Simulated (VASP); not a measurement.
Method: HSE06 screened hybrid, VASP's PBE PAW potentials (set 64) (plane waves; VASP).

The input files of a VASP run:

### INCAR
```
SYSTEM=OSi64
PREC=Normal; ENCUT=400; LREAL=Auto
LASPH=.TRUE.; ISYM=0; NELECT=261.0
EDIFF=1E-5; NELM=50; NELMIN=4
ALGO=Normal
ISMEAR=0; SIGMA=0.05
GGA=PE; LHFCALC=.TRUE.; AEXX=0.25
HFSCREEN=0.2; PRECFOCK=Fast
ISPIN=2; MAGMOM=65*0.0154; NUPDOWN=1
ISIF=0
LWAVE=.FALSE.; LCHARG=.FALSE.; LORBIT=10
```

KPOINTS:
```
Automatic mesh
0
Gamma
1 1 1
0 0 0
```

**POSCAR**
```
OSi64
1
   10.9370747000     0.0000000000     0.0000000000
    0.0000000000    10.9370747000     0.0000000000
    0.0000000000     0.0000000000    10.9370747000
Si O
64 1
Direct
  0.5003831458   0.9975338983   0.9987369859
  0.6274029060   0.1223158766   0.1225928927
  0.7524562886   0.2492777366   0.9988696586
  0.8741931456   0.3747453235   0.1237234712
  0.7502167323   0.9996045226   0.2498456407
  0.8745399493   0.1235112089   0.3752632423
  0.9999490644   0.9996703232   0.9990815530
  0.1243662964   0.1248772390   0.1256024564
  0.2499379757   0.2499722641   0.0017326782
  0.3753396313   0.3745225964   0.1269308086
  0.4998850573   0.5000138394   0.0017328677
  0.6250725738   0.6253728016   0.1257824063
  0.7500950142   0.7498944331   0.9992880531
  0.8754549275   0.8743678952   0.1254814457
  0.2487674089   0.9988338260   0.2489873104
  0.3776657661   0.1191264272   0.3724118370
  0.5023936910   0.2473254836   0.2472858413
  0.6307464434   0.3718626989   0.3723524611
  0.7511507944   0.5007850994   0.2489564038
  0.8755925797   0.6248541722   0.3746692944
  0.5001506675   0.9988776355   0.5008350254
  0.6245456413   0.1251701100   0.6251800481
  0.7509581179   0.2494311043   0.5008908054
  0.8749554718   0.3745170930   0.6259730123
  0.7500911585   0.9994420315   0.7480937718
  0.8769521040   0.1236231474   0.8730216549
  0.9974395750   0.5004009419   0.9991785552
  0.1246670497   0.6248889155   0.1232715163
  0.2492403032   0.7523574512   0.9994601402
  0.3749060690   0.8758543666   0.1237614980
  0.9952962258   0.2491290043   0.2483327914
  0.1168838213   0.3754286239   0.3709123445
  0.2485585447   0.5014224519   0.2499351543
  0.3746672933   0.6331453593   0.3708130843
  0.5007305646   0.7546998276   0.2482017808
  0.6262406570   0.8753294413   0.3752987144
  0.0023940877   0.0022402035   0.4980191862
  0.1304178844   0.1293781543   0.6207014721
  0.2744228604   0.2768650492   0.4799900487
  0.3767623323   0.3734247658   0.6504537858
  0.4737859352   0.4760566351   0.4800569347
  0.6198748276   0.6190304612   0.6204784684
  0.7472272208   0.7472072287   0.4980398963
  0.8756299048   0.8738349872   0.6241523300
  0.2498276942   0.0030374645   0.7478822464
  0.3745405789   0.1219915568   0.8786627116
  0.5040544003   0.2459646203   0.7599243475
  0.6279053292   0.3752331378   0.8789476904
  0.7464040584   0.4998698467   0.7477405910
  0.8740542991   0.6246430652   0.8734651044
  0.0000185861   0.7495857479   0.2489752452
  0.1248769246   0.8740179338   0.3745347207
  0.9980833822   0.5001004277   0.5006272793
  0.1268516343   0.6229605958   0.6240379618
  0.2496446766   0.7517167250   0.5005502716
  0.3751705901   0.8746355357   0.6259713531
  0.0027000486   0.2503697010   0.7474893246
  0.1232220075   0.3735975237   0.8784646436
  0.2470995215   0.5027743865   0.7582038057
  0.3759204905   0.6266794088   0.8786789751
  0.4993051873   0.7468761292   0.7475668136
  0.6258875926   0.8727116407   0.8732233624
  0.0002976573   0.7491926904   0.7479731123
  0.1249801827   0.8752859128   0.8734577271
  0.3657304482   0.3845102937   0.4049663848
```

POTCAR, in this order: Si O (PBE.64 set). Program: vasp_gam. Read from the step before: WAVECAR.

The run wrote:

**OSZICAR**
```
       N       E                     dE             d eps       ncg     rms          rms(c)
DAV:   1    -0.409146955636E+03   -0.40915E+03   -0.12584E+01   656   0.815E+00    0.192E+01
DAV:   2    -0.409274628586E+03   -0.12767E+00   -0.63275E-01   704   0.158E+00    0.127E+01
DAV:   3    -0.409248364161E+03    0.26264E-01   -0.35623E-02   920   0.606E-01    0.762E+00
DAV:   4    -0.409245104976E+03    0.32592E-02   -0.66249E-02   696   0.468E-01    0.442E+00
DAV:   5    -0.409243165250E+03    0.19397E-02   -0.53865E-03   712   0.159E-01    0.256E+00
DAV:   6    -0.409241944272E+03    0.12210E-02   -0.50337E-03   816   0.160E-01    0.144E+00
DAV:   7    -0.409241989299E+03   -0.45027E-04   -0.20455E-03   700   0.742E-02    0.831E-01
DAV:   8    -0.409241802108E+03    0.18719E-03   -0.23247E-04   948   0.510E-02    0.478E-01
DAV:   9    -0.409241818502E+03   -0.16394E-04   -0.50524E-04   696   0.376E-02    0.263E-01
DAV:  10    -0.409241811348E+03    0.71546E-05   -0.29733E-05   600   0.151E-02
   1 F= -.40924181E+03 E0= -.40924181E+03  d E =-.223398E-06  mag=     1.0000
```

OUTCAR:
```
------------------------ aborting loop because EDIFF is reached ----------------------------------------
  volume of cell :     1308.29
      direct lattice vectors                 reciprocal lattice vectors
    10.937074700  0.000000000  0.000000000     0.091432127  0.000000000  0.000000000
     0.000000000 10.937074700  0.000000000     0.000000000  0.091432127  0.000000000
     0.000000000  0.000000000 10.937074700     0.000000000  0.000000000  0.091432127
 POSITION                                       TOTAL-FORCE (eV/Angst)
 -----------------------------------------------------------------------------------
      5.47273     10.91010     10.92326        -0.038050      0.004407      0.020938
      6.86195      1.33778      1.34081         0.018082     -0.012645     -0.006146
      8.22967      2.72637     10.92471        -0.005590      0.035046      0.008562
      9.56112      4.09862      1.35317         0.002160     -0.007357      0.006524
      8.20518     10.93275      2.73258         0.007188     -0.007186      0.005133
      9.56491      1.35085      4.10428        -0.010908      0.024115     -0.009415
     10.93652     10.93347     10.92703         0.003389      0.012624      0.007369
      1.36020      1.36579      1.37372         0.004966     -0.002654     -0.000103
      2.73359      2.73397      0.01895        -0.013402     -0.006075      0.007994
      4.10512      4.09618      1.38825         0.004712     -0.003240     -0.005889
      5.46728      5.46869      0.01895        -0.000496      0.011258      0.022236
      6.83647      6.83975      1.37569        -0.000768     -0.004736     -0.003241
      8.20385      8.20165     10.92929        -0.016524     -0.003869      0.007642
      9.57492      9.56303      1.37240         0.007167     -0.002291     -0.025246
      2.72079     10.92432      2.72319         0.000552      0.004396      0.005956
      4.13056      1.30289      4.07310        -0.005654     -0.023590      0.006909
      5.49472      2.70502      2.70458        -0.052167      0.053843      0.024517
      6.89852      4.06709      4.07245         0.022884      0.003213      0.005713
      8.21539      5.47712      2.72285        -0.006808     -0.004312      0.009334
      9.57642      6.83408      4.09779         0.015068     -0.021032     -0.015779
      5.47019     10.92480      5.47767         0.008601     -0.002191     -0.000697
      6.83070      1.36899      6.83764         0.004233     -0.008278      0.009891
      8.21329      2.72805      5.47828         0.001185     -0.008493     -0.003718
      9.56945      4.09612      6.84631         0.010193     -0.007664     -0.029389
      8.20380     10.93097      8.18196        -0.004425      0.012271     -0.006876
      9.59129      1.35208      9.54830         0.006599     -0.057772     -0.001398
     10.90907      5.47292     10.92809         0.002844     -0.028482     -0.001304
      1.36349      6.83446      1.34823        -0.006268      0.017698      0.002858
      2.72596      8.22859     10.93117         0.030511      0.002108     -0.002899
      4.10038      9.57928      1.35359         0.005630     -0.004729      0.002907
     10.88563      2.72474      2.71603         0.009193      0.002985      0.002492
      1.27837      4.10609      4.05670         0.001362     -0.018727      0.008094
      2.71850      5.48409      2.73356         0.037482     -0.032685      0.008183
      4.09776      6.92476      4.05561         0.008375     -0.013302      0.012728
      5.47653      8.25421      2.71460         0.001869     -0.013180     -0.000884
      6.84924      9.57354      4.10467        -0.023970      0.006672     -0.012455
      0.02618      0.02450      5.44687         0.015063      0.015027     -0.103579
      1.42639      1.41502      6.78866        -0.120963     -0.145970      0.204542
      3.00138      3.02809      5.24969         0.350860      0.417968     -0.405758
      4.12068      4.08417      7.11406        -0.006580      0.002391      0.093589
      5.18183      5.20667      5.25042        -0.449968     -0.371329     -0.416395
      6.77962      6.77038      6.78622         0.150574      0.128190      0.207621
      8.17248      8.17226      5.44710        -0.008076     -0.004718     -0.098369
      9.57683      9.55720      6.82640         0.004553     -0.004689      0.108361
      2.73238      0.03322      8.17964         0.069648      0.001175     -0.012781
      4.09638      1.33423      9.61000         0.014054      0.029288     -0.005555
      5.51288      2.69013      8.31135        -0.011207      0.003459     -0.011739
      6.86745      4.10395      9.61312        -0.028526     -0.012708     -0.009984
      8.16348      5.46711      8.17809         0.004760     -0.067574     -0.004218
      9.55960      6.83177      9.55315         0.013122      0.043680     -0.006848
      0.00020      8.19828      2.72306        -0.007822      0.008420      0.000412
      1.36579      9.55920      4.09631         0.014526     -0.007382     -0.013141
     10.91611      5.46964      5.47540        -0.013328      0.019186      0.003176
      1.38739      6.81337      6.82515        -0.008205      0.001941      0.005762
      2.73038      8.22158      5.47456        -0.014640      0.006316     -0.003566
      4.10327      9.56595      6.84630         0.013412     -0.008506     -0.025962
      0.02953      2.73831      8.17535         0.002128      0.091213     -0.004115
      1.34769      4.08606      9.60783         0.010664      0.013631     -0.001791
      2.70255      5.49888      8.29253         0.013487     -0.017094      0.008373
      4.11147      6.85404      9.61018        -0.005207     -0.013392     -0.004994
      5.46094      8.16864      8.17619        -0.089067      0.005643     -0.003194
      6.84538      9.54491      9.55051         0.059431     -0.009831     -0.010484
      0.00326      8.19398      8.18064         0.005204     -0.000850     -0.001172
      1.36692      9.57307      9.55307        -0.047929     -0.003147     -0.003686
      4.00002      4.20542      4.42915         0.040818     -0.016485      0.454952
 -----------------------------------------------------------------------------------
    total drift:                               -0.038358      0.040331     -0.026169
  FREE ENERGIE OF THE ION-ELECTRON SYSTEM (eV)
  ---------------------------------------------------
  free  energy   TOTEN  =      -409.2418113476 eV

  energy  without entropy=     -409.2418111242  energy(sigma->0) =     -409.24181124

  exchange ACFDT corr.  =         0.00000000  see jH, gK, PRB 81, 115126

 total charge

# of ion       s       p       d       tot
------------------------------------------
    1        0.750   0.965   0.000   1.715
    2        0.751   0.961   0.000   1.712
    3        0.750   0.965   0.000   1.715
    4        0.750   0.968   0.000   1.718
    5        0.748   0.965   0.000   1.713
    6        0.749   0.965   0.000   1.715
    7        0.749   0.957   0.000   1.707
    8        0.749   0.957   0.000   1.706
    9        0.750   0.959   0.000   1.709
   10        0.754   0.948   0.000   1.702
   11        0.750   0.959   0.000   1.709
   12        0.749   0.957   0.000   1.706
   13        0.749   0.958   0.000   1.707
   14        0.750   0.956   0.000   1.706
   15        0.750   0.964   0.000   1.714
   16        0.761   0.957   0.000   1.718
   17        0.757   0.933   0.000   1.690
   18        0.760   0.957   0.000   1.718
   19        0.750   0.963   0.000   1.714
   20        0.750   0.962   0.000   1.712
   21        0.749   0.964   0.000   1.713
   22        0.748   0.958   0.000   1.706
   23        0.749   0.964   0.000   1.713
...
```
(Selected blocks of OUTCAR.)

The cell is charged, with a uniform compensating background. The supercell is sampled at Γ alone, which is coarse: total energies, pressure and levels can be off, energies of defects by several tenths of an eV.

The cell is a supercell with a defect, built from Si (diamond): O_i, charge +1. The oxygen sits near the tetrahedral site and bridges two silicon atoms that are second neighbours in the host. This isn't the stable form of interstitial oxygen in silicon, which sits near the centre of a Si–Si bond. The atoms are held fixed in this run, and forces of up to 0.72 eV/Å remain. The cell's shape comes from a PBE relaxation.
